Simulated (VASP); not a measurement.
VASP runs on Re (hcp) share one base input (PBE GGA, plane waves, VASP's PBE PAW potentials (set 64)) and change the settings named in each case.

### KPOINTS
```
Automatic mesh
0
Gamma
14 14 8
0 0 0
```

**INCAR**
```
# general
SYSTEM  = Re
PREC    = Accurate
ENCUT   = 400
LREAL   = .FALSE.
LASPH   = .TRUE.

# electronic loop
EDIFF   = 1E-6
NELM    = 100
ALGO    = Normal
LMAXMIX = 6

# smearing
ISMEAR  = 1
SIGMA   = 0.1

# functional
GGA     = PE

# ions
ISIF    = 2

# output
LWAVE   = .FALSE.
LCHARG  = .FALSE.
```

### POSCAR
```
Re
1.0
  1.3584130000  -2.4583340000   0.0000000000
  1.3584130000   2.4583340000   0.0000000000
  0.0000000000   0.0000000000   4.3408590000
Re
2
Cartesian
  1.3584130000   0.8194463056   1.0852147500
  1.4104456516  -0.8194463056   3.2556442500
```

POTCAR, in this order: Re (PBE.64 set). Program: vasp_std.

```csv
change,electronic steps
base run,11
ALGO = Fast,15
ALGO = All,27
ALGO = Damped (not converged),100
ALGO = Conjugate,27
```
 Unless said otherwise, spin-orbit coupling is left out, though it shifts the bands of the heavy elements here.

Left out are runs that ran out of time, are held back, or changed the cell or the kind of run, fixed moments of cells without a moment, rows past the twelfth, gaps on odd meshes, pressures of charged cells and columns that move by less than the noise.

The compound is Re in the hcp structure. The cell was not relaxed at this level, it is distorted from the ideal structure.
